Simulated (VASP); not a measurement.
Consider the following.

```
SrTe
1.0
    0.00000     3.36179     3.36179
    3.36179     0.00000     3.36179
    3.36179     3.36179     0.00000
Sr Te
1 1
Direct
  0.00000   0.00000   0.00000
  0.50000   0.50000   0.50000
```

All values below come from PBE GGA, VASP's PBE PAW potentials (set 64) (plane waves; VASP). Settings: 400 eV cut-off, 12×12×12 Γ-centred mesh, Gaussian smearing of 0.010 eV, potentials Sr_sv Te.

Q: Give the direction-averaged independent-particle dielectric function (no local fields, no excitons; a broadening of 0.1 eV leaves a tail below the gap, and fine structure carries the noise of the k-mesh).

A: 
```json
[
 {"ħω (eV)": "0.00", "ε₁": "6.43", "ε₂": "0.00"},
 {"ħω (eV)": "0.30", "ε₁": "6.46", "ε₂": "0.02"},
 {"ħω (eV)": "0.60", "ε₁": "6.54", "ε₂": "0.04"},
 {"ħω (eV)": "1.00", "ε₁": "6.74", "ε₂": "0.07"},
 {"ħω (eV)": "1.30", "ε₁": "6.98", "ε₂": "0.10"},
 {"ħω (eV)": "1.60", "ε₁": "7.33", "ε₂": "0.14"},
 {"ħω (eV)": "2.00", "ε₁": "8.10", "ε₂": "0.27"},
 {"ħω (eV)": "2.30", "ε₁": "9.18", "ε₂": "0.57"},
 {"ħω (eV)": "2.60", "ε₁": "10.56", "ε₂": "2.14"},
 {"ħω (eV)": "3.00", "ε₁": "10.59", "ε₂": "5.04"},
 {"ħω (eV)": "3.30", "ε₁": "8.47", "ε₂": "6.20"},
 {"ħω (eV)": "3.60", "ε₁": "7.55", "ε₂": "7.57"},
 {"ħω (eV)": "4.00", "ε₁": "7.15", "ε₂": "8.37"},
 {"ħω (eV)": "4.30", "ε₁": "5.33", "ε₂": "6.77"},
 {"ħω (eV)": "4.60", "ε₁": "5.69", "ε₂": "11.06"},
 {"ħω (eV)": "5.00", "ε₁": "3.27", "ε₂": "9.06"},
 {"ħω (eV)": "5.30", "ε₁": "0.67", "ε₂": "8.47"},
 {"ħω (eV)": "5.70", "ε₁": "0.26", "ε₂": "7.64"},
 {"ħω (eV)": "6.00", "ε₁": "-1.44", "ε₂": "7.70"},
 {"ħω (eV)": "6.30", "ε₁": "-2.19", "ε₂": "6.36"},
 {"ħω (eV)": "6.70", "ε₁": "-3.13", "ε₂": "4.68"},
 {"ħω (eV)": "7.00", "ε₁": "-2.08", "ε₂": "3.69"},
 {"ħω (eV)": "7.30", "ε₁": "-2.44", "ε₂": "3.56"},
 {"ħω (eV)": "7.70", "ε₁": "-1.98", "ε₂": "2.80"},
 {"ħω (eV)": "8.00", "ε₁": "-2.31", "ε₂": "2.34"},
 {"ħω (eV)": "8.30", "ε₁": "-1.91", "ε₂": "1.10"},
 {"ħω (eV)": "8.70", "ε₁": "-0.92", "ε₂": "0.94"},
 {"ħω (eV)": "9.00", "ε₁": "-0.46", "ε₂": "0.97"},
 {"ħω (eV)": "9.30", "ε₁": "-0.12", "ε₂": "1.22"},
 {"ħω (eV)": "9.70", "ε₁": "-0.40", "ε₂": "1.40"},
 {"ħω (eV)": "10.00", "ε₁": "-0.68", "ε₂": "1.50"},
 {"ħω (eV)": "10.40", "ε₁": "-0.46", "ε₂": "0.89"}
]
```
ε₂ peaks at 4.1 eV (height 8.7), 4.6 eV (height 11.1), 5.1 eV (height 10.0); ε₁(0) averages 6.43, so the electronic refractive index below the gap tends to √6.43 = 2.54.

The compound is SrTe in the rock salt structure. It was relaxed first.
